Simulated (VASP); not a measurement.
All values below come from HSE06 screened hybrid, VASP's PBE PAW potentials (set 64) (plane waves; VASP).

Input for VASP

POSCAR:
```
Ga32P31
1
   11.0671092088     0.0000000000     0.0000000000
    0.0000000000    11.0671092088     0.0000000000
    0.0000000000     0.0000000000    11.0671092088
Ga P
32 31
Direct
  0.5016235469   0.0017612678   0.0019814592
  0.7509269206   0.2490734439   0.0006433915
  0.7507674420   0.0004632005   0.2494276331
  0.9995696544   0.0005005010   0.0005123381
  0.2516937611   0.2514689268   0.0014438672
  0.4990651009   0.5009291755   0.0013199406
  0.7485853035   0.7482708921   0.0014604408
  0.2516621413   0.0013886144   0.2515160125
  0.5177455599   0.2678489215   0.2670736842
  0.7322102355   0.4820495843   0.2669863662
  0.4992233613   0.0015955759   0.5006751294
  0.7336871329   0.2663568103   0.4834743808
  0.7486389910   0.0010032375   0.7486813433
  0.9981656880   0.4983545369   0.0019452176
  0.2505385507   0.7495007872   0.0003435144
  0.9996298396   0.2491844150   0.2493676494
  0.2507890408   0.5005675873   0.2492533519
  0.4995781798   0.7491457327   0.2493716406
  0.9983390603   0.0015523685   0.4983835345
  0.2510187689   0.2491675744   0.5006859757
  0.5167010175   0.4829312097   0.4829645383
  0.7506404805   0.7488015069   0.5006094564
  0.2508032644   0.0001781680   0.7493728336
  0.4997403531   0.2492834261   0.7493661981
  0.7506301609   0.5003388504   0.7492157640
  0.9984960758   0.7483760867   0.2514505302
  0.9984887173   0.5008730116   0.5006080948
  0.2516590663   0.7483500058   0.4985217463
  0.9988331940   0.2513466138   0.7486082944
  0.2516858832   0.4983224746   0.7483457598
  0.5015648034   0.7483063167   0.7483162932
  0.9998182320   0.7492289719   0.7493286125
  0.6262246651   0.1267784892   0.1269534925
  0.8732889494   0.3736794593   0.1268982720
  0.8734223634   0.1266224939   0.3740253580
  0.1261007775   0.1249785094   0.1250401889
  0.3767295553   0.3757836318   0.1269155917
  0.6243484047   0.6231989605   0.1269747912
  0.8749943712   0.8739855612   0.1250278071
  0.3769618737   0.1272179393   0.3755179509
  0.8726468494   0.6229120874   0.3753950152
  0.6244468680   0.1267182523   0.6236390809
  0.8733558016   0.3756558555   0.6235728007
  0.8750771883   0.1248889282   0.8739235099
  0.1242106888   0.6248890566   0.1251738479
  0.3751878267   0.8756571324   0.1252756601
  0.1250517945   0.3751254090   0.3752951060
  0.3767901264   0.6231837521   0.3739958125
  0.6248882131   0.8749704611   0.3753191034
  0.1243935355   0.1249594587   0.6248574499
  0.3769886443   0.3737820706   0.6233278950
  0.6259822363   0.6229080380   0.6231822594
  0.8749192650   0.8754906978   0.6248034089
  0.3752930479   0.1251096072   0.8757707430
  0.6250305329   0.3750956631   0.8754568650
  0.8748338747   0.6247086289   0.8756965904
  0.1250054262   0.8748331295   0.3750708553
  0.1259311666   0.6245811244   0.6246414929
  0.3754102819   0.8741420945   0.6246075238
  0.1251394436   0.3751210455   0.8751782406
  0.3751737607   0.6247910904   0.8739722691
  0.6248348612   0.8747663443   0.8751954475
  0.1250470783   0.8749902321   0.8749055777
```

### KPOINTS
```
kpoints
0
Gamma
 1 1 1
0 0 0
```

**INCAR**
```
# general
SYSTEM    =  Ga32P31
PREC      =  Normal
ENCUT     =  400   # plane-wave cut-off (eV)
LREAL     =  Auto   # projection in real space or not
LASPH     =  T   # aspherical one-centre terms
ISYM      =  0
NELECT    =  253.0

# electronic loop
EDIFF     =  1E-5
NELM      =  50   # most electronic steps
NELMIN    =  4
ALGO      =  Normal
LMAXMIX   =  4   # l cut-off of mixed one-centre charges

# smearing
ISMEAR    =  0   # Gaussian
SIGMA     =  0.05   # width (eV)

# functional
GGA       =  PE
LHFCALC   =  T
AEXX      =  0.25
HFSCREEN  =  0.2   # 1/Angstrom
PRECFOCK  =  Fast

# spin
ISPIN     =  2
MAGMOM    =  63*0.0476
NUPDOWN   =  3

# ions
ISIF      =  0

# output
LWAVE     =  F
LCHARG    =  F
LORBIT    =  10
```

POTCAR, in this order: Ga P (PBE.64 set). Program: vasp_gam. Read from the step before: WAVECAR.

Q: What will the output report for the number of irreducible k-points (NKPTS), largest plane-wave count, FFT grid (NGX, NGY, NGZ)?

A: 
| Quantity | Result |
|---|---|
| number of irreducible k-points (NKPTS) | 1 |
| largest plane-wave count | 12287 |
| FFT grid (NGX, NGY, NGZ) | 54 × 54 × 54 |

The cell is a supercell with a defect, built from GaP (zinc blende): vac_P, charge -2. The cell's shape comes from a PBE relaxation.
